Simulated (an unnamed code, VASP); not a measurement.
## Cu3SF: VASP beside the unnamed code

```
CELL_PARAMETERS angstrom
3.99583 0.00000 0.00000
0.00000 3.99583 0.00000
0.00000 0.00000 3.99583
ATOMIC_POSITIONS crystal
S 0.00000 0.00000 0.00000
F 0.50000 0.50000 0.50000
Cu 0.50000 0.50000 0.00000
Cu 0.50000 0.00000 0.50000
Cu 0.00000 0.50000 0.50000
```

The cell comes from a database or a generator and needn't be the stable form of this composition.

Alike in both runs: task single point; functional LDA; k mesh 4 × 4 × 4; occupations gaussian, width 0.05 eV; no spin polarisation.

|  | VASP | unnamed code |
| --- | --- | --- |
| version | VASP 6.6.1 | unnamed code |
| potentials or method | VASP PAW LDA potentials, release 64 (S, F, Cu) | scalar-relativistic, plane waves, PAW |
| plane-wave cutoff (eV) | 520 | 420 |
| valence electrons in the cell | 46 | 70 |

|  | VASP | unnamed code | unnamed code less VASP |
| --- | --- | --- | --- |
| gap on the k mesh at the Fermi level (eV) | none | none | - |
| pressure (GPa) | 0.7 | 0.2 | -0.49 |

A gap of «none» marks a metal or a gap that the smearing closes. The two sets of potentials don't hold the same shells in valence.

Caveats: the k mesh is coarse (spacing up to 0.39 Å⁻¹), so the values aren't converged; the run has no spin polarisation; semilocal functionals often make such compounds metallic where correlation or magnetic order opens a gap, which also shifts bond lengths. With open d or f shells a metallic result of LDA can be an artefact of self-interaction; +U or a hybrid may open a gap.

Time and hardware:

|  | VASP | unnamed code |
| --- | --- | --- |
| wall time | not given | 1.1 s |
| run on | 1 core | 1 thread |
| processor | Intel Xeon Platinum 8559C (Emerald Rapids) | Intel Xeon 6975P-C (Granite Rapids) |
| launch command | `mpirun -np 1 vasp_std > vasp.out` | `dft run input.yaml --threads 1 --pin off --max-ram 1228MiB --backend cpu --events-out ev --progress --plain --runs-dir out` |

Each time is that of a single run on a host shared with other jobs, which can slow it. A time includes anything else that the run computed. The unnamed code was a development build. These times show the scale of the cost.
